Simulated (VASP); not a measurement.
VASP ran on this input.

### INCAR
```
SYSTEM = SnS2
PREC = Accurate
ENCUT = 400
EDIFF = 1E-6
NELM = 60
ALGO = Normal
LREAL = .FALSE.
LASPH = .TRUE.
ISMEAR = 0
SIGMA = 0.05
GGA = PE
LMAXMIX = 4
LWAVE = .FALSE.
LCHARG = .FALSE.
ISIF = 2
IMIX = 1
AMIX = 1.5
BMIX = 0.0001
```

File KPOINTS:
```
Automatic mesh
0
Gamma
6 6 4
0 0 0
```

File POSCAR:
```
SnS2
1
    1.8250000000    -3.1609930000     0.0000000000
    1.8250000000     3.1609930000     0.0000000000
    0.0000000000     0.0000000000     5.9000000000
Sn S
1 2
Direct
  0.0000000000   0.0000000000   0.0000000000
  0.3333330000   0.6666670000   0.2500000000
  0.6666670000   0.3333330000   0.7500000000
```

POTCAR, in this order: Sn_d S (PBE.64 set). Program: vasp_std.

What VASP printed:

standard output:
```
...
DAV:  21    -0.165267542315E+05    0.25749E+04   -0.12182E+05  1616   0.115E+03    0.467E+02
DAV:  22    -0.190807881879E+05   -0.25540E+04   -0.17648E+05  1552   0.146E+03    0.462E+02
DAV:  23    -0.165131457036E+05    0.25676E+04   -0.12172E+05  1624   0.115E+03    0.452E+02
DAV:  24    -0.191225355980E+05   -0.26094E+04   -0.17704E+05  1560   0.146E+03    0.449E+02
DAV:  25    -0.165280313641E+05    0.25945E+04   -0.12172E+05  1616   0.116E+03    0.456E+02
DAV:  26    -0.191172189261E+05   -0.25892E+04   -0.17693E+05  1584   0.146E+03    0.458E+02
DAV:  27    -0.165500219020E+05    0.25672E+04   -0.12212E+05  1624   0.115E+03    0.455E+02
DAV:  28    -0.191334642033E+05   -0.25834E+04   -0.17701E+05  1592   0.145E+03    0.452E+02
DAV:  29    -0.165393039084E+05    0.25942E+04   -0.12154E+05  1592   0.115E+03    0.457E+02
DAV:  30    -0.190966477306E+05   -0.25573E+04   -0.17646E+05  1528   0.146E+03    0.458E+02
DAV:  31    -0.165152634382E+05    0.25814E+04   -0.12166E+05  1600   0.116E+03    0.450E+02
DAV:  32    -0.191015659479E+05   -0.25863E+04   -0.17673E+05  1520   0.146E+03    0.446E+02
DAV:  33    -0.165122113750E+05    0.25894E+04   -0.12167E+05  1600   0.115E+03    0.448E+02
DAV:  34    -0.191151484648E+05   -0.26029E+04   -0.17691E+05  1568   0.145E+03    0.450E+02
DAV:  35    -0.165277051380E+05    0.25874E+04   -0.12157E+05  1608   0.115E+03    0.453E+02
DAV:  36    -0.190980616427E+05   -0.25704E+04   -0.17674E+05  1584   0.146E+03    0.457E+02
DAV:  37    -0.165222463355E+05    0.25758E+04   -0.12139E+05  1600   0.116E+03    0.467E+02
DAV:  38    -0.190517190654E+05   -0.25295E+04   -0.17603E+05  1528   0.147E+03    0.465E+02
DAV:  39    -0.164739865514E+05    0.25777E+04   -0.12139E+05  1616   0.115E+03    0.465E+02
DAV:  40    -0.190698452077E+05   -0.25959E+04   -0.17652E+05  1584   0.146E+03    0.469E+02
DAV:  41    -0.165104220975E+05    0.25594E+04   -0.12144E+05  1592   0.115E+03    0.461E+02
DAV:  42    -0.190994709690E+05   -0.25890E+04   -0.17676E+05  1536   0.146E+03    0.455E+02
DAV:  43    -0.164919103250E+05    0.26076E+04   -0.12109E+05  1592   0.115E+03    0.462E+02
DAV:  44    -0.190411686663E+05   -0.25493E+04   -0.17604E+05  1568   0.147E+03    0.470E+02
DAV:  45    -0.164841005949E+05    0.25571E+04   -0.12135E+05  1592   0.115E+03    0.470E+02
DAV:  46    -0.190263751965E+05   -0.25423E+04   -0.17592E+05  1544   0.147E+03    0.466E+02
DAV:  47    -0.164346293823E+05    0.25917E+04   -0.12051E+05  1576   0.115E+03    0.470E+02
DAV:  48    -0.190174257077E+05   -0.25828E+04   -0.17608E+05  1568   0.148E+03    0.474E+02
DAV:  49    -0.164845838920E+05    0.25328E+04   -0.12151E+05  1608   0.115E+03    0.468E+02
DAV:  50    -0.190679782203E+05   -0.25834E+04   -0.17651E+05  1576   0.146E+03    0.464E+02
DAV:  51    -0.165136729427E+05    0.25543E+04   -0.12177E+05  1616   0.115E+03    0.470E+02
DAV:  52    -0.190919338864E+05   -0.25783E+04   -0.17662E+05  1568   0.146E+03    0.472E+02
DAV:  53    -0.165194147484E+05    0.25725E+04   -0.12188E+05  1624   0.115E+03    0.464E+02
DAV:  54    -0.191054099053E+05   -0.25860E+04   -0.17691E+05  1576   0.146E+03    0.458E+02
DAV:  55    -0.165212297751E+05    0.25842E+04   -0.12158E+05  1592   0.114E+03    0.457E+02
DAV:  56    -0.191089461338E+05   -0.25877E+04   -0.17682E+05  1552   0.147E+03    0.460E+02
DAV:  57    -0.165201525238E+05    0.25888E+04   -0.12156E+05  1600   0.116E+03    0.463E+02
DAV:  58    -0.190833719617E+05   -0.25632E+04   -0.17660E+05  1536   0.146E+03    0.463E+02
DAV:  59    -0.165215868195E+05    0.25618E+04   -0.12207E+05  1624   0.116E+03    0.452E+02
DAV:  60    -0.191427723999E+05   -0.26212E+04   -0.17719E+05  1576   0.146E+03

 -----------------------------------------------------------------------------
|                                                                             |
|           W    W    AA    RRRRR   N    N  II  N    N   GGGG   !!!           |
|           W    W   A  A   R    R  NN   N  II  NN   N  G    G  !!!           |
|           W    W  A    A  R    R  N N  N  II  N N  N  G       !!!           |
|           W WW W  AAAAAA  RRRRR   N  N N  II  N  N N  G  GGG   !            |
|           WW  WW  A    A  R   R   N   NN  II  N   NN  G    G                |
|           W    W  A    A  R    R  N    N  II  N    N   GGGG   !!!           |
|                                                                             |
|     The electronic self-consistency was not achieved in the given           |
|     number of steps (NELM). The forces and other quantities evaluated       |
|     might not be reliable so examine the results carefully. If you find     |
|     spurious results, we suggest increasing NELM, if you were close to      |
|     convergence or switching to a different ALGO or adjusting the           |
|     density mixing parameters otherwise.                                    |
|                                                                             |
 -----------------------------------------------------------------------------

   1 F= -.19142772E+05 E0= -.19142772E+05  d E =-.783597E-03
```

**OUTCAR**
```
------------------------ aborting loop EDIFF was not reached (unconverged)  ----------------------------
  FORCE on cell =-STRESS in cart. coord.  units (eV):
  Direction    XX          YY          ZZ          XY          YZ          ZX
  --------------------------------------------------------------------------------------
  Total     1622.2215875   1622.2218710   1206.5113571      0.0000000      0.0000000     -0.0000000
  in kB    38181.4439548  38181.4506268  28397.0735664      0.0000000      0.0000000     -0.0000000
  external PRESSURE =   34919.9893827 kB  Pullay stress =       0.0000000 kB
  volume of cell :       68.07
      direct lattice vectors                 reciprocal lattice vectors
     1.825000000 -3.160993000  0.000000000     0.273972603 -0.158178142  0.000000000
     1.825000000  3.160993000  0.000000000     0.273972603  0.158178142  0.000000000
     0.000000000  0.000000000  5.900000000     0.000000000  0.000000000  0.169491525
  FREE ENERGIE OF THE ION-ELECTRON SYSTEM (eV)
  ---------------------------------------------------
  free  energy   TOTEN  =    -19142.7723998681 eV

  energy  without entropy=   -19142.7716162715  energy(sigma->0) =   -19142.77200807
```
(Selected blocks of OUTCAR.)

Question: Read the log: what went wrong, and how is it fixed?

Answer: The cause: simple mixing (IMIX = 1) with AMIX above 1 overshoots. Convergence was not reached. Against the sound run, the energy per atom (σ→0) drops by 6376.540 eV/atom; the pressure goes up by 3488.82 GPa; the band gap decreases by 1.47 eV. To mend it, remove IMIX, remove AMIX, remove BMIX.

The mended run (PBE GGA, plane waves, VASP's PBE PAW potentials (set 64)) converges, and its OSZICAR ends with
```
   1 F= -.13151204E+02 E0= -.13151204E+02  d E =-.400158E-13
```

The compound is SnS2 in the 1T layered structure. The cell was not relaxed at this level.
